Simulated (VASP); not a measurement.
Data:

```xyz
6
Lattice="5.7411 0.0000 0.0000 0.0000 6.2216 0.0000 0.0000 0.0000 2.9888" Properties=species:S:1:pos:R:3 pbc="T T T"
Ge     4.7674     2.3219     0.0000
Ge     0.9738     3.8997     0.0000
Ge     1.8968     0.7889     1.4944
Ge     3.8443     5.4327     1.4944
Pt     0.0000     0.0000     0.0000
Pt     2.8706     3.1108     1.4944
```

These are LDA (Ceperley-Alder, Perdew-Zunger), VASP's LDA PAW potentials (set 64) (plane waves; VASP 6.6.1) values and carry that method's errors. Settings: 300 eV cut-off, 3×3×6 Γ-centred mesh, Fermi-Dirac smearing of 0.050 eV, potentials Ge_d Pt.

At this cut-off the stress carries a Pulay error, which pulls relaxed volumes low.

Problem. Give the stress tensor in GPa (positive for a compressed cell).

Solution. 
```
-5.67   0.00   0.00
 0.00  -5.80   0.00
 0.00   0.00  -5.66
```
The pressure is its mean diagonal, -5.71 GPa.

The structure comes from a computed database's Ge2Pt entry (Pnnm); how it stands against other phases isn't given here. The cell was not relaxed at this level. The k-mesh is coarse (spacing up to 0.36 per Å, 2π included), so the numbers may not be converged in it.
